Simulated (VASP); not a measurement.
Output of a VASP run:

**OSZICAR**
```
       N       E                     dE             d eps       ncg     rms          rms(c)
DAV:   1     0.298223827416E+03    0.29822E+03   -0.17773E+04   512   0.141E+03
DAV:   2    -0.284927856193E+02   -0.32672E+03   -0.31836E+03   440   0.661E+02
DAV:   3    -0.556287808003E+02   -0.27136E+02   -0.26426E+02   496   0.126E+02
DAV:   4    -0.571162387025E+02   -0.14875E+01   -0.14408E+01   488   0.224E+01
DAV:   5    -0.572350866513E+02   -0.11885E+00   -0.11184E+00   448   0.418E+00    0.548E+01
DAV:   6    -0.552575500136E+02    0.19775E+01   -0.30209E+01   488   0.393E+01    0.178E+01
DAV:   7    -0.543246253928E+02    0.93292E+00   -0.87415E+00   496   0.244E+01    0.166E+01
DAV:   8    -0.540461028507E+02    0.27852E+00   -0.90487E-01   424   0.726E+00    0.366E+00
DAV:   9    -0.540454056963E+02    0.69715E-03   -0.19381E-01   496   0.337E+00    0.151E+00
DAV:  10    -0.540389200598E+02    0.64856E-02   -0.46702E-02   464   0.159E+00    0.245E-01
DAV:  11    -0.540388488318E+02    0.71228E-04   -0.24944E-03   480   0.460E-01    0.125E-01
DAV:  12    -0.540387982949E+02    0.50537E-04   -0.17364E-04   480   0.141E-01    0.350E-02
DAV:  13    -0.540387959513E+02    0.23436E-05   -0.11194E-05   352   0.298E-02    0.456E-03
DAV:  14    -0.540387964190E+02   -0.46768E-06   -0.53994E-06   272   0.189E-02
   1 F= -.54038796E+02 E0= -.53885499E+02  d E =-.306595E+00
```

**OUTCAR**
```
------------------------ aborting loop because EDIFF is reached ----------------------------------------
  FORCE on cell =-STRESS in cart. coord.  units (eV):
  Direction    XX          YY          ZZ          XY          YZ          ZX
  --------------------------------------------------------------------------------------
  Total        2.9740465      2.9740465      2.9740465      0.0000000      0.0000000     -0.0000000
  in kB       47.4596995     47.4596995     47.4596995      0.0000000      0.0000000     -0.0000000
  external PRESSURE =      47.4596995 kB  Pullay stress =       0.0000000 kB
  volume of cell :      100.40
      direct lattice vectors                 reciprocal lattice vectors
     0.000000000  3.688936000  3.688936000    -0.135540438  0.135540438  0.135540438
     3.688936000  0.000000000  3.688936000     0.135540438 -0.135540438  0.135540438
     3.688936000  3.688936000  0.000000000     0.135540438  0.135540438 -0.135540438
 POSITION                                       TOTAL-FORCE (eV/Angst)
 -----------------------------------------------------------------------------------
      5.53340      5.53340      5.53340         0.000000     -0.000000     -0.000000
      3.68894      3.68894      3.68894        -0.000000      0.000000     -0.000000
      2.76670      0.92223      2.76670        -0.000000     -0.000000      0.000000
      0.92223      0.92223      0.92223        -0.000000     -0.000000      0.000000
      0.92223      2.76670      2.76670        -0.000000     -0.000000      0.000000
      2.76670      2.76670      0.92223        -0.000000     -0.000000      0.000000
 -----------------------------------------------------------------------------------
    total drift:                                0.000000      0.000000      0.000000
  FREE ENERGIE OF THE ION-ELECTRON SYSTEM (eV)
  ---------------------------------------------------
  free  energy   TOTEN  =       -54.0387964190 eV

  energy  without entropy=      -53.7322015010  energy(sigma->0) =      -53.88549896
```
(Selected blocks of OUTCAR.)

POSCAR:
```
LuIr2
1
    0.0000000000     3.6889360000     3.6889360000
    3.6889360000     0.0000000000     3.6889360000
    3.6889360000     3.6889360000     0.0000000000
Lu Ir
2 4
Direct
  0.7500000000   0.7500000000   0.7500000000
  0.5000000000   0.5000000000   0.5000000000
  0.1250000000   0.6250000000   0.1250000000
  0.1250000000   0.1250000000   0.1250000000
  0.6250000000   0.1250000000   0.1250000000
  0.1250000000   0.1250000000   0.6250000000
```

Task: Reconstruct the remaining input files.

Result: Several could match; the one computed here: the input of the run itself, PBEsol GGA, plane waves, VASP's PBE PAW potentials (set 64).

File KPOINTS:
```
Automatic
0
gamma
3 3 3
```

**INCAR**
```
SYSTEM = LuIr2
PREC = Accurate
ENCUT = 300
EDIFF = 1E-6
NELM = 100
ALGO = Normal
LREAL = .FALSE.
LASPH = .TRUE.
ISMEAR = -1
SIGMA = 0.136
GGA = PS
LMAXMIX = 6
LWAVE = .FALSE.
LCHARG = .FALSE.
ISIF = 2
```

POTCAR, in this order: Lu_3 Ir (PBE.64 set). Program: vasp_std.

At this cut-off the stress carries a Pulay error, which pulls relaxed volumes low.

The structure comes from a computed database's LuIr2 entry (Fd-3m); how it stands against other phases isn't given here. The cell was not relaxed at this level. The k-mesh is coarse (spacing up to 0.49 per Å, 2π included), so the numbers may not be converged in it. The run is one of a series of settings (KPOINTS 3×3×3 Γ-centred mesh against the base run), some of them coarse on purpose.
